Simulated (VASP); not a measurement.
Here is the system:

```yaml
crystal:
  lattice:
    - [3.38082, 0.00000, 0.00000]
    - [-1.69041, 2.92788, 0.00000]
    - [0.00000, 0.00000, 6.20082]
  atoms:
    - { symbol: Ta, position: [0.00000, 0.00000, 0.00000] }
    - { symbol: S, position: [0.66667, 0.33333, 0.75541] }
    - { symbol: S, position: [0.33333, 0.66667, 0.24459] }
```

The numbers are results of r2SCAN meta-GGA, VASP's PBE PAW potentials (set 64) (plane waves; VASP 6.6.1), not measurements. Run with 400 eV cut-off, 12×12×6 Γ-centred mesh, tetrahedra with Blöchl corrections, potentials Ta_pv S.

Task: Give the energies of bands 6 to 14 at the high-symmetry points, in eV from the Fermi level.

Result: 
```json
[
 {"band": "6", "Γ": "-7.02", "M": "-7.11", "K": "-5.90", "A": "-6.08", "L": "-7.16", "H": "-5.69"},
 {"band": "7", "Γ": "-4.31", "M": "-4.97", "K": "-5.62", "A": "-4.29", "L": "-5.40", "H": "-5.66"},
 {"band": "8", "Γ": "-4.31", "M": "-4.66", "K": "-5.62", "A": "-4.29", "L": "-4.64", "H": "-5.66"},
 {"band": "9", "Γ": "-1.90", "M": "-4.26", "K": "-4.03", "A": "-3.67", "L": "-4.35", "H": "-3.96"},
 {"band": "10", "Γ": "-1.02", "M": "-3.60", "K": "-4.03", "A": "-1.10", "L": "-2.71", "H": "-3.88"},
 {"band": "11", "Γ": "-1.02", "M": "-2.42", "K": "-3.57", "A": "-1.10", "L": "-2.24", "H": "-3.88"},
 {"band": "12", "Γ": "0.06", "M": "-0.93", "K": "1.35", "A": "0.04", "L": "-1.25", "H": "1.40"},
 {"band": "13", "Γ": "0.06", "M": "2.44", "K": "1.95", "A": "0.04", "L": "2.43", "H": "1.46"},
 {"band": "14", "Γ": "0.17", "M": "3.05", "K": "1.95", "A": "1.00", "L": "3.04", "H": "1.46"}
]
```

It has no gap at this level: it comes out as a metal or semimetal.

The structure comes from a computed database's TaS2 entry (P-3m1); how it stands against other phases isn't given here. It was relaxed first. The electron count is odd and the run is not spin-polarised, which forces a metal.
